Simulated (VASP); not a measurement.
# KScO3 (Pm-3m) in VASP: notebook

KScO3 is run at these levels: PBEsol; tasks: single point, relaxation of cell and atoms.

Program: VASP 6.6.1. These are calculated values, not measurements. Logs are shortened: lines on timing, memory, paths and dates and some standing lists are left out, and cuts for length are marked.

## Step 1: The cell of the first run

Symmetry: Pm-3m, No. 221, cubic system. The conventional cell has a = 4.137 Å, b = 4.137 Å, c = 4.137 Å, α = 90.00°, β = 90.00°, γ = 90.00°. K (site symmetry m-3m) has 12 O at 2.93 Å and 8 Sc at 3.58 Å within 3.9 Å. Sc (site symmetry m-3m) has 6 O at 2.07 Å within 2.7 Å. O (site symmetry 4/mmm) has 2 Sc at 2.07 Å within 2.7 Å.

## Step 2: Single point, PBEsol

The input, INCAR:

```
SYSTEM = KScO3
PREC = Accurate
ENCUT = 600
EDIFF = 1E-6
ISMEAR = 1
SIGMA = 0.02
LREAL = .FALSE.
LASPH = .TRUE.
NELM = 120
ALGO = Normal
ISIF = 2
LWAVE = .FALSE.
LCHARG = .FALSE.
GGA = PS
NBANDS = 27
GGA_COMPAT = .FALSE.
```

The input, KPOINTS:

```
Automatic mesh
0
G
  6 6 6
  0 0 0
```

The input, POSCAR:

```
KScO3
1.0
    4.1374873632      0.0000000000      0.0000000000
    0.0000000000      4.1374873632      0.0000000000
    0.0000000000      0.0000000000      4.1374873632
K Sc O
1 1 3
Direct
    0.0000000000      0.0000000000      0.0000000000
    0.5000000000      0.5000000000      0.5000000000
    0.5000000000      0.5000000000      0.0000000000
    0.0000000000      0.5000000000      0.5000000000
    0.5000000000      0.0000000000      0.5000000000
```

Potentials or basis: VASP PAW PBE potentials, release 64 (K_sv, Sc_sv, O).

Started as:

```console
$ cat potpaw_PBE.64/K_sv/POTCAR potpaw_PBE.64/Sc_sv/POTCAR potpaw_PBE.64/O/POTCAR > POTCAR
$ mpirun -np 1 vasp_std > vasp.out
```

OUTCAR:

```text
SYSTEM = KScO3
   PREC = Accurate
   ENCUT = 600
   EDIFF = 1E-6
   ISMEAR = 1
   LREAL = .FALSE.
   LASPH = .TRUE.
   NELM = 120
   ISIF = 2
   GGA = PS

 ion  position               nearest neighbor table
   1  0.000  0.000  0.000-   2 3.58   2 3.58   2 3.58   2 3.58   2 3.58   2 3.58   2 3.58   2 3.58

   2  0.500  0.500  0.500-   3 2.07   4 2.07   5 2.07   3 2.07   5 2.07   4 2.07   1 3.58   1 3.58
                             1 3.58   1 3.58   1 3.58   1 3.58   1 3.58   1 3.58
   3  0.500  0.500  0.000-   2 2.07   2 2.07
   4  0.000  0.500  0.500-   2 2.07   2 2.07
   5  0.500  0.000  0.500-   2 2.07   2 2.07

  LATTYP: Found a simple cubic cell.
 ALAT       =     4.1374873632

  Lattice vectors:

 A1 = (   4.1374873632,   0.0000000000,   0.0000000000)
 A2 = (   0.0000000000,   4.1374873632,   0.0000000000)
 A3 = (   0.0000000000,   0.0000000000,   4.1374873632)

Analysis of symmetry for initial positions (statically):
=====================================================================
 Subroutine PRICEL returns:
 Original cell was already a primitive cell.

 Routine SETGRP: Setting up the symmetry group for a
 simple cubic supercell.

 Subroutine GETGRP returns: Found 48 space group operations
 (whereof 48 operations were pure point group operations)
 out of a pool of 48 trial point group operations.

The static configuration has the point symmetry O_h .

Analysis of symmetry for dynamics (positions and initial velocities):
=====================================================================
 Subroutine PRICEL returns:
 Original cell was already a primitive cell.

 Routine SETGRP: Setting up the symmetry group for a
 simple cubic supercell.

 Subroutine GETGRP returns: Found 48 space group operations
 (whereof 48 operations were pure point group operations)
 out of a pool of 48 trial point group operations.

The dynamic configuration has the point symmetry O_h .

 Subroutine INISYM returns: Found 48 space group operations
 (whereof 48 operations are pure point group operations),
 and found     1 'primitive' translations

----------------------------------------------------------------------------------------

                                     Primitive cell

  volume of cell :      70.8288

  direct lattice vectors                    reciprocal lattice vectors
     4.137487363  0.000000000  0.000000000     0.241692581  0.000000000  0.000000000
[... 88 lines left out ...]
   LREAL  =      F    real-space projection
   EDIFFG = 0.1E-04   stopping-criterion for IOM
   NSW    =      0    number of steps for IOM
   IBRION =     -1    ionic relax: 0-MD 1-quasi-New 2-CG
   NFREE  =      0    steps in history (QN), initial steepest desc. (CG)
   ISIF   =      2    stress and relaxation
   ISYM   =      2    0-nonsym 1-usesym 2-fastsym
   POTIM  = 0.5000    time-step for ionic-motion
   TEBEG  =    0.0;   TEEND  =   0.0 temperature during run
   PSTRESS=    0.0 pullay stress
   NELECT =      38.0000    total number of electrons
   NUPDOWN=      -1.0000    fix difference up-down
   EMIN   =  10.00;   EMAX   =-10.00  energy-range for DOS
   EFERMI =   0.00;   METHOD = LEGACY
   ISMEAR =     1;   SIGMA  =   0.02  broadening in eV -4-tet -1-fermi 0-gaus
   EFERMI_NEDOS =   21; number of points for ismear=-14 and -15
   IALGO  =     38    algorithm
   IMIX   =      4    mixing-type and parameters
     AMIX     =   0.40;   BMIX     =  1.00
     AMIX_MAG =   1.60;   BMIX_MAG =  1.00
  volume/ion in A,a.u.               =      14.17        95.60
  Fermi-wavevector in a.u.,A,eV,Ry     =   1.330248  2.513805 24.076329  1.769560
  Thomas-Fermi vector in A             =   2.459349
   LORBIT       =      0    0 simple, 1 ext, 2 COOP (PROOUT), +10 PAW based schemes
   GGA     = PS    functional components
   LHFCALC =     F    Hartree Fock is set to
   AEXX    =    0.0000 exact exchange contribution
   IVDW    =     0    specifies the selected vdW correction
   LEPSILON=     F    determine dielectric tensor
   LRPA    =     F    only Hartree local field effects (RPA)
 non-spin polarized calculation
 Methfessel and Paxton  Order N= 1 SIGMA  =   0.02
  energy-cutoff  :      600.00
  volume of cell :       70.83
 maximum number of plane-waves:      2392
 NGX is ok and might be reduce to    36
   NGX = 17   NGY = 17   NGZ = 17

 number of electron      37.9999988 magnetization

 Free energy of the ion-electron system (eV)
  ---------------------------------------------------
  ext. energy  EPLUGINS =         0.00000000
  ---------------------------------------------------
  free energy    TOTEN  =       -32.80257001 eV

  energy without entropy =      -32.80210949  energy(sigma->0) =      -32.80241650

 E-fermi :  -0.2477     XC(G=0): -10.2039

 val. band max:       -0.2545828887   @ k =   0.3333   0.1667   0.0000
 cond. band min:      -0.1393000025   @ k =   0.5000   0.0000   0.0000
 fundamental gap:      0.1152828862
 Fermi energy:        -0.2477015937

 k-point     1 :       0.0000    0.0000    0.0000
  band No.  band energies     occupation
      1     -46.0983      2.00000
      2     -26.7884      2.00000
      3     -24.9309      2.00000
      4     -24.9309      2.00000
      5     -24.9309      2.00000
      6     -16.1921      2.00000
[... 589 lines left out ...]
     26       9.3432      0.00000
     27      10.4909      0.00000

------------------------ aborting loop because EDIFF is reached ----------------------------------------

  FORCE on cell =-STRESS in cart. coord.  units (eV):
  Direction    XX          YY          ZZ          XY          YZ          ZX
  --------------------------------------------------------------------------------------
  -------------------------------------------------------------------------------------
  Total       -0.1361712     -0.1361712     -0.1361712      0.0000000     -0.0000000     -0.0000000
  in kB       -3.0802486     -3.0802486     -3.0802486      0.0000000     -0.0000000     -0.0000000
  external PRESSURE =      -3.0802486 kB  Pullay stress =       0.0000000 kB

 VOLUME and BASIS-vectors are now :
 -----------------------------------------------------------------------------
  energy-cutoff  :      600.00
  volume of cell :       70.83
      direct lattice vectors                 reciprocal lattice vectors
     4.137487363  0.000000000  0.000000000     0.241692581  0.000000000  0.000000000
     0.000000000  4.137487363  0.000000000     0.000000000  0.241692581  0.000000000
     0.000000000  0.000000000  4.137487363     0.000000000  0.000000000  0.241692581

 POSITION                                       TOTAL-FORCE (eV/Angst)
 -----------------------------------------------------------------------------------
      0.00000      0.00000      0.00000         0.000000      0.000000      0.000000
      2.06874      2.06874      2.06874         0.000000      0.000000      0.000000
      2.06874      2.06874      0.00000         0.000000      0.000000      0.000000
      0.00000      2.06874      2.06874         0.000000      0.000000      0.000000
      2.06874      0.00000      2.06874         0.000000      0.000000      0.000000
 -----------------------------------------------------------------------------------
    total drift:                                0.000000      0.000000      0.000000

  FREE ENERGIE OF THE ION-ELECTRON SYSTEM (eV)
  ---------------------------------------------------
  free  energy   TOTEN  =       -32.8025700072 eV

  energy  without entropy=      -32.8021094926  energy(sigma->0) =      -32.80241650
```

stdout:

```text
POSCAR found type information on POSCAR K ScO
 POSCAR found :  3 types and       5 ions
 scaLAPACK will be used
 -----------------------------------------------------------------------------
|                                                                             |
|                                                                             |
|     You enforced a specific xc type in the INCAR file but a different       |
|     I HOPE YOU KNOW WHAT YOU ARE DOING!                                     |
|                                                                             |
 -----------------------------------------------------------------------------

 LDA part: xc-table for (Slater+PW92), standard interpolation
 POSCAR, INCAR and KPOINTS ok, starting setup
 FFT: planning ... GRIDC
 FFT: planning ... GRID_SOFT
 FFT: planning ... GRID
 WAVECAR not read
 entering main loop
```

Wall time 21 s (1 thread of Intel Xeon 6975P-C (Granite Rapids), shared host); peak memory 0.23 GiB.

Results:

```yaml
Free_energy: -32.8026 eV
Pressure: -0.3 GPa
Band_gap_on_the_k_mesh: zero (bands 19 and 20 overlap by 0.61 eV)
```

Levels at points of the mesh, in eV from the Fermi level:
| k point | band 16 | band 17 | band 18 | band 19 | band 20 | band 21 | band 22 | band 23 |
| --- | --- | --- | --- | --- | --- | --- | --- | --- |
| (0.00, 0.00, 0.00) | -0.26 | -0.26 | 0.31 | 0.31 | 0.31 | 5.32 | 5.32 | 5.32 |
| (0.50, 0.00, 0.00) | -0.95 | -0.95 | -0.61 | 0.11 | 0.11 | 5.48 | 6.69 | 6.69 |
| (0.50, 0.50, 0.00) | -1.14 | -0.62 | -0.62 | -0.52 | 0.52 | 6.71 | 6.71 | 7.46 |
| (0.50, 0.50, 0.50) | -2.12 | -2.12 | 0.55 | 0.55 | 0.55 | 7.52 | 7.52 | 7.52 |

Caveat: the PAW data sets were made with another functional, which shifts forces and pressure a little.

## Step 3: Relaxation of cell and atoms, PBEsol

This run uses another cell than the first one, of 14.92 Å³/atom.

The input, INCAR:

```
SYSTEM = KScO3
ALGO = Normal ; EDIFF = 1E-7
EDIFFG = -0.01 ; ENCUT = 600
GGA = PS ; GGA_COMPAT = .False.
IBRION = 2 ; ISIF = 3
ISMEAR = 1 ; LASPH = .True.
LCHARG = .False. ; LREAL = .False.
LWAVE = .False. ; NELM = 120
NELMIN = 4 ; NSW = 80
PREC = Accurate ; SIGMA = 0.02
```

The input, KPOINTS:

```
k-points
0
Gamma
  5 5 5
  0 0 0
```

POSCAR, as its differences from that of step 2:

```diff
@@ -2,5 +2,5 @@
 1.0
-    4.1374873632      0.0000000000      0.0000000000
-    0.0000000000      4.1374873632      0.0000000000
-    0.0000000000      0.0000000000      4.1374873632
+    4.2100000000      0.0000000000      0.0000000000
+    0.0000000000      4.2100000000      0.0000000000
+    0.0000000000      0.0000000000      4.2100000000
 K Sc O
```

Potentials or basis: VASP PAW PBE potentials, release 64 (K_sv, Sc_sv, O).

Started as:

```console
$ cat potpaw_PBE.64/K_sv/POTCAR potpaw_PBE.64/Sc_sv/POTCAR potpaw_PBE.64/O/POTCAR > POTCAR
$ mpirun -np 1 vasp_std > vasp.out
```

Wall time 27 s (1 thread of Intel Xeon 6975P-C (Granite Rapids), shared host); peak memory 0.22 GiB.

It converged, with:

```
Free energy                           : -32.7654 eV
Relaxed volume                        : 14.10 Å³/atom
Relaxed cell                          : a = 4.131 Å, b = 4.131 Å, c = 4.131 Å, α = 90.00°, β = 90.00°, γ = 90.00°
Space group after relaxing (to 0.1 Å) : Pm-3m (No. 221)
Energy gained by relaxing             : 13.1 meV/atom
Ionic steps                           : 3
Pressure after relaxing               : 0.0 GPa
Band gap on the k mesh                : zero (bands 19 and 20 overlap by 0.39 eV)
```

Step by step:
| step | energy change (eV) | largest force (eV/Å) | pressure (GPa) | volume (Å³) |
| --- | --- | --- | --- | --- |
| 1 | 0.0000 | 0.0000 | -4.83 | 74.62 |
| 2 | -0.0638 | 0.0000 | 0.89 | 69.87 |
| 3 | -0.0655 | 0.0000 | -0.01 | 70.49 |

Final structure:
```
CELL_PARAMETERS angstrom
4.13095 0.00000 0.00000
0.00000 4.13095 0.00000
0.00000 0.00000 4.13095
ATOMIC_POSITIONS crystal
K 0.00000 0.00000 0.00000
Sc 0.50000 0.50000 0.50000
O 0.50000 0.50000 0.00000
O 0.00000 0.50000 0.50000
O 0.50000 0.00000 0.50000
```

Levels at points of the mesh, in eV from the Fermi level:
```tsv
k point	band 16	band 17	band 18	band 19	band 20	band 21	band 22	band 23
(0.00, 0.00, 0.00)	-0.29	-0.29	0.26	0.26	0.26	5.27	5.27	5.27
```

Caveat: the PAW data sets were made with another functional, which shifts forces and pressure a little.

## Step 4: Relaxation of cell and atoms, PBEsol

This run uses another cell than the first one, of 14.03 Å³/atom.

The input, INCAR:

```
SYSTEM = KScO3
  PREC = Accurate
  ENCUT = 600
  EDIFF = 1E-7
  ISMEAR = 1
  SIGMA = 0.02
  LREAL = .False.
  LASPH = .True.
  NELM = 120
  ALGO = Normal
  ISIF = 3
  LWAVE = .False.
  LCHARG = .False.
  GGA = PS
  IBRION = 2
  NSW = 80
  EDIFFG = -0.01
  GGA_COMPAT = .False.
  NELMIN = 4
```

The input, KPOINTS:

```
regular mesh
0
Gamma
  6 6 6
  0 0 0
```

POSCAR, as its differences from that of step 3:

```diff
@@ -2,5 +2,5 @@
 1.0
-    4.2100000000      0.0000000000      0.0000000000
-    0.0000000000      4.2100000000      0.0000000000
-    0.0000000000      0.0000000000      4.2100000000
+    4.1237869736      0.0000000000      0.0000000000
+    0.0000000000      4.1237869736      0.0000000000
+    0.0000000000      0.0000000000      4.1237869736
 K Sc O
```

Started as:

```console
$ cat potpaw_PBE.64/K_sv/POTCAR potpaw_PBE.64/Sc_sv/POTCAR potpaw_PBE.64/O/POTCAR > POTCAR
$ mpirun -np 1 vasp_std > vasp.out
```

Run time: 46 s. Hardware: 1 thread of Intel Xeon 6975P-C (Granite Rapids), shared host; peak memory 0.23 GiB.

It converged, with:

| Property | Result |
| --- | --- |
| Free energy | -32.8018 eV |
| Relaxed volume | 14.12 Å³/atom |
| Relaxed cell | a = 4.133 Å, b = 4.133 Å, c = 4.133 Å, α = 90.00°, β = 90.00°, γ = 90.00° |
| Space group after relaxing (to 0.1 Å) | Pm-3m (No. 221) |
| Energy gained by relaxing | 0.2 meV/atom |
| Ionic steps | 3 |
| Pressure after relaxing | 0.0 GPa |
| Band gap on the k mesh | zero (bands 19 and 20 overlap by 0.61 eV) |

Step by step:
```
step  energy change (eV)  largest force (eV/Å)  pressure (GPa)  volume (Å³)
   1              0.0000                0.0000            0.64        70.13
   2             -0.0009                0.0000           -0.14        70.70
   3             -0.0009                0.0000            0.00        70.60
```

Final structure:
```yaml
crystal:
  lattice:
    - [4.13295, 0.00000, 0.00000]
    - [0.00000, 4.13295, 0.00000]
    - [0.00000, 0.00000, 4.13295]
  atoms:
    - { symbol: K, position: [0.00000, 0.00000, 0.00000] }
    - { symbol: Sc, position: [0.50000, 0.50000, 0.50000] }
    - { symbol: O, position: [0.50000, 0.50000, 0.00000] }
    - { symbol: O, position: [0.00000, 0.50000, 0.50000] }
    - { symbol: O, position: [0.50000, 0.00000, 0.50000] }
```

Levels at points of the mesh, in eV from the Fermi level:
```
           k point  band 17  band 18  band 19  band 20  band 21  band 22
(0.00, 0.00, 0.00)    -0.26     0.31     0.31     0.31     5.33     5.33
(0.50, 0.00, 0.00)    -0.95    -0.62     0.11     0.11     5.49     6.71
(0.50, 0.50, 0.00)    -0.62    -0.62    -0.51     0.52     6.73     6.73
(0.50, 0.50, 0.50)    -2.13     0.55     0.55     0.55     7.54     7.54
```

Caveat: the PAW data sets were made with another functional, which shifts forces and pressure a little.

## Step 5: Overview

```csv
task,cell,k mesh,gap on the mesh (eV),pressure (GPa),relaxed volume (Å³/atom)
single point,"a = 4.137 Å, 5 atoms",6 × 6 × 6,none,-0.3,-
relaxation of cell and atoms,"relaxed from a = 4.210 Å, 5 atoms",5 × 5 × 5,none,0.0,14.10
relaxation of cell and atoms,"relaxed from a = 4.124 Å, 5 atoms",6 × 6 × 6,none,0.0,14.12
```

Alike in all rows: level PBEsol; potentials or basis VASP PAW PBE potentials, release 64 (K_sv, Sc_sv, O); no spin polarisation; cutoff (eV) 600; smearing methfessel-paxton 0.02 eV.

Caveats: the PAW data sets were made with another functional, which shifts forces and pressure a little.

Absolute energies hang on the potentials; compare differences alone.
